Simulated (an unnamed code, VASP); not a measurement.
# RePd (Pd-Re stack, (111) layers) in two plane-wave programs, part 2 of 2

Wanted: the spread between two codes on one cell, functional and k mesh. Of the first pair: The structure shown is the start of the unnamed-code relaxation below; VASP solves that cell, so the two are compared at the walk's first step.

VASP 6.6.1 and the unnamed code.

So far. Step 3 (VASP: single point, PBE, start cell, pair 1): The run ends at a pressure of -2.30 GPa, with forces up to 0.58 eV/Å.

## 6. VASP: single point, PBE, relaxed cell, pair 2

Level of this step: PBE; plane waves and PAW (Pd, Re) (VASP).

The same cell, functional, mesh and smearing now go to VASP, with its own data sets.

The input, INCAR:

```
SYSTEM = RePd
PREC = Accurate
ENCUT = 520
EDIFF = 1E-06
NELM = 120
ISMEAR = 0
SIGMA = 0.1
LREAL = .FALSE.
ALGO = Normal
GGA = PE
NBANDS = 14
LASPH = .TRUE.
LORBIT = 11
LWAVE = .FALSE.
LCHARG = .FALSE.
ISIF = 2
LDIPOL = .TRUE.
IDIPOL = 3
DIPOL = 0.5 0.5 0.234
LVHAR = .TRUE.
GGA_COMPAT = .FALSE.
NELMDL = -8
```

The input, POSCAR:

```
RePd
1.0
    2.6855168278     -0.0000028192      0.0000000000
   -1.3427559724      2.3257272048      0.0000000000
    0.0000000000      0.0000000000     28.2904453460
Pd Re
1 1
Direct
    0.0000000000      0.0000000000      0.1948639649
    0.3333333333      0.6666666667      0.2733230798
```

The input, KPOINTS:

```
Automatic mesh
0
Gamma
12 12 1
0 0 0
```

Potentials, in the order of the species: Pd and Re (PBE family, release 64).

Run with:

```console
$ mpirun -np 1 vasp_std
```

Numbers of over 12 decimals in the logs are rounded to 6 here.

Log:

```text
[... set-up lines as in an earlier step ...]
 entering main loop
       N       E                     dE             d eps       ncg     rms          rms(c)
DAV:   1     0.793119363577E+02    0.79312E+02   -0.60154E+03   796   0.903E+02
DAV:   2    -0.126099967428E+02   -0.91922E+02   -0.83985E+02   868   0.188E+02
DAV:   3    -0.167674015798E+02   -0.41574E+01   -0.38880E+01   830   0.492E+01
DAV:   4    -0.169212754141E+02   -0.15387E+00   -0.14815E+00   764   0.771E+00
[...]
DAV:  26    -0.158368976538E+02   -0.24060E-05   -0.97136E-08   506   0.622E-03    0.189E-03
DAV:  27    -0.158369022627E+02   -0.46090E-05   -0.24552E-07   468   0.770E-03    0.469E-04
DAV:  28    -0.158369032212E+02   -0.95848E-06   -0.61523E-08   566   0.250E-03
   1 F= -.15836903E+02 E0= -.15829238E+02  d E =-.153309E-01
```

Hardware: 1 MPI rank of AMD EPYC 7571, shared host.

From OUTCAR (step 6):

```text
  Total       -0.1378249     -0.1378249     -0.0406390     -0.0000000      0.0000000     -0.0000000
  in kB       -1.2497178     -1.2497178     -0.3684919     -0.0000000      0.0000000     -0.0000000
  external PRESSURE =      -0.9559758 kB  Pullay stress =       0.0000000 kB

 POSITION                                       TOTAL-FORCE (eV/Angst)
 -----------------------------------------------------------------------------------
      0.00000      0.00000      5.51279        -0.000000      0.000000      0.008424
      0.00000      1.55048      7.73243         0.000000     -0.000000     -0.008424
 -----------------------------------------------------------------------------------
    total drift:                                0.000000      0.000000     -0.000080

  FREE ENERGIE OF THE ION-ELECTRON SYSTEM (eV)
  ---------------------------------------------------
  free  energy   TOTEN  =       -15.8369032212 eV

  energy  without entropy=      -15.8215723190  energy(sigma->0) =      -15.82923777

[... 1 part as in an earlier step ...]

[... 2 further parts left out ...]
[key lines of the parts left out:]
E-fermi :  -2.5174
```

The run ends at a pressure of -0.10 GPa, with forces up to 0.0084 eV/Å.

## 7. Differences

What differs besides the data sets and the points named for the pairs above, as far as they apply: the data sets hold 33 valence electrons in the unnamed code (on its PAW soft_1 files) and 17 in VASP. Total energies have different zeros and are not compared.

The largest component of a force difference here is 11 meV/Å. Where the cell holds vacuum, a pressure given here is an average over it and none of the material.

## 8. The unnamed code: relaxation, PBE

This run makes the geometry at which the two programs are then compared.

The structure compared here is the end of the unnamed-code relaxation.

The input, input.yaml:

```yaml
crystal:
  lattice:
    - [2.6855168278, -2.8192e-06, 0.0]
    - [-1.3427559724, 2.3257272048, 0.0]
    - [0.0, 0.0, 28.290445346]
  atoms:
    - { symbol: Pd, position: [0.0, 0.0, 0.1948639649] }
    - { symbol: Re, position: [0.3333333333, 0.6666666667, 0.2733230798] }
  periodic: [true, true, false]
kpoints:
  mp_grid: { grid: [12, 12, 1] }
hamiltonian:
  xc: pbe
  pseudopotentials: { kind: paw, paw: { folder: soft_1 } }
scf:
  occupations: { method: methfessel_paxton, width: 0.2 }
output:
  forces: true
  stress: true
  eigenvalues: true
  write_density: true
  write_potential: true
  elf: true
  volumetric_format: npy
relax:
  adjacent_minimum: "off"
  f_tol: 0.001
  max_steps: 60
  cell: { stress_2d_tol: 0.002 }
```

Run with:

```console
$ dft run input.yaml --threads 4 --pin off --max-ram 12288MiB --backend cpu --events-out ev --progress --plain --runs-dir out
```

Log:

```text
[...]
Crystal: 2 atoms, lattice volume = 176.696 Å³
Basis set: ecut = 420 eV, 3509 PW (Γ), exchange–correlation on 36×36×384 points (8 copies of the dense FFT grid, shifted against one another)
Bands: 21, of which v1, the nominal top of the filled ones, is band 17 counted from 1 (16 counted from 0)
Symmetry: 6 space group operations
[...]
k-points: 19 of 144 (time reversal used)
[...]
k-point 18: bands = [... 13 lower, -6.8357, -6.7807, -5.5283, -5.2204, -3.7781, 2.0453, 2.8684, 3.1379]
--- Relaxed structure (4 steps of the walk, 4 accepted, 1 SCFs on fresh bases) ---
[...]
cell:  # Å, volume = 176.6555 Å³
    - [2.685211, -2.8188791774815043e-6, 0]
    - [-1.342603, 2.325462, 0]
    - [0, 0, 28.290445346]
  atoms:
    - { symbol: Pd, position: [0, -2.775000530889421e-17, 0.194839] }
    - { symbol: Re, position: [0.333333, 0.666667, 0.273348] }
[key lines of the parts left out:]
SCF converged after 11 iterations
Free energy (F): -17840.386738 eV
Fermi energy:    -4.904063 eV
P = ½ c Tr σ = -0.0001 N/m
```

It took 11 s on 4 threads of Arm Neoverse V2, shared host; peak memory 0.47 GiB.

## 9. VASP: single point, PBE, relaxed cell, pair 3

The same cell, functional, mesh and smearing now go to VASP, with its own data sets.

INCAR: that of step 6 with these lines changed.

```diff
@@ -5,4 +5,4 @@
 NELM = 120
-ISMEAR = 0
-SIGMA = 0.1
+ISMEAR = 1
+SIGMA = 0.2
 LREAL = .FALSE.
```

The input, POSCAR:

```
RePd
1.0
    2.6852105685     -0.0000028189      0.0000000000
   -1.3426028430      2.3254619763      0.0000000000
    0.0000000000      0.0000000000     28.2904453460
Pd Re
1 1
Direct
    0.0000000000      0.0000000000      0.1948392170
    0.3333333333      0.6666666667      0.2733478277
```

KPOINTS is that of step 6.

Run with:

```console
$ mpirun -np 1 vasp_std
```

Log:

```text
[... set-up lines as in an earlier step ...]
 entering main loop
       N       E                     dE             d eps       ncg     rms          rms(c)
DAV:   1     0.763731092792E+02    0.76373E+02   -0.59805E+03   790   0.901E+02
DAV:   2    -0.123082818020E+02   -0.88681E+02   -0.80856E+02   854   0.185E+02
DAV:   3    -0.167086128169E+02   -0.44003E+01   -0.38799E+01   844   0.471E+01
DAV:   4    -0.169174390668E+02   -0.20883E+00   -0.20282E+00   756   0.833E+00
[...]
DAV:  26    -0.158313058258E+02   -0.57990E-05   -0.26592E-07   444   0.658E-03    0.106E-03
DAV:  27    -0.158313077396E+02   -0.19137E-05   -0.11121E-07   586   0.348E-03    0.742E-04
DAV:  28    -0.158313082784E+02   -0.53886E-06   -0.31087E-08   440   0.529E-03
   1 F= -.15831308E+02 E0= -.15829828E+02  d E =-.444149E-02
```

Parts of OUTCAR (step 9):

```text
  Total       -0.1429305     -0.1429305     -0.0452283     -0.0000000      0.0000000      0.0000000
  in kB       -1.2963089     -1.2963089     -0.4101979     -0.0000000      0.0000000      0.0000000
  external PRESSURE =      -1.0009386 kB  Pullay stress =       0.0000000 kB

 POSITION                                       TOTAL-FORCE (eV/Angst)
 -----------------------------------------------------------------------------------
      0.00000      0.00000      5.51209        -0.000000      0.000000      0.010657
      0.00000      1.55031      7.73313         0.000000      0.000000     -0.010657
 -----------------------------------------------------------------------------------
    total drift:                                0.000000     -0.000000     -0.000113

  FREE ENERGIE OF THE ION-ELECTRON SYSTEM (eV)
  ---------------------------------------------------
  free  energy   TOTEN  =       -15.8313082784 eV

  energy  without entropy=      -15.8268667886  energy(sigma->0) =      -15.82982778

[... 1 part as in an earlier step ...]

[... 2 further parts left out ...]
[key lines of the parts left out:]
E-fermi :  -2.4995
```

The run ends at a pressure of -0.10 GPa, with forces up to 0.011 eV/Å.

## 10. Comparison

What differs besides the data sets and the points named for the pairs above, as far as they apply: the data sets hold 33 valence electrons in the unnamed code (on its PAW soft_1 files) and 17 in VASP. Total energies have different zeros and are not compared.

The largest component of a force difference here is 11 meV/Å. Where the cell holds vacuum, a pressure given here is an average over it and none of the material.

## 11. Summary of results

* r.m.s. force difference (single point, PBE, start cell, pair 1): 2.8 % of the r.m.s. force
* r.m.s. force difference (single point, PBE, relaxed cell, pair 2): 6.3 meV/Å
* r.m.s. force difference (single point, PBE, relaxed cell, pair 3): 6.2 meV/Å

In words: The r.m.s. force difference is 2.8 % of the r.m.s. force (single point, PBE, start cell, pair 1), within the 3 % picked in this series as the mark of a large difference. The data sets hold unlike numbers of valence electrons (33 in the unnamed code and 17 in VASP), so part of the differences may come from the potentials. Such differences can come from data sets, numerical settings and the points named under the comparisons, not from the functional's error against experiment.

[Lines on the potential files, build, host, timing and source positions are cut from VASP's logs without a mark.]

[Logs are printed without paths, hosts, clocks, repeated set-up lines and the standing remarks that a program may print on its own settings, such as how far it seeks lower states.]

[Hosts, paths, dates, database ids (printed as entryN), source tags and the programs' standing remarks are cut or masked in the printed files.]

[VASP runs that did not converge can be left out without a line of their own.]
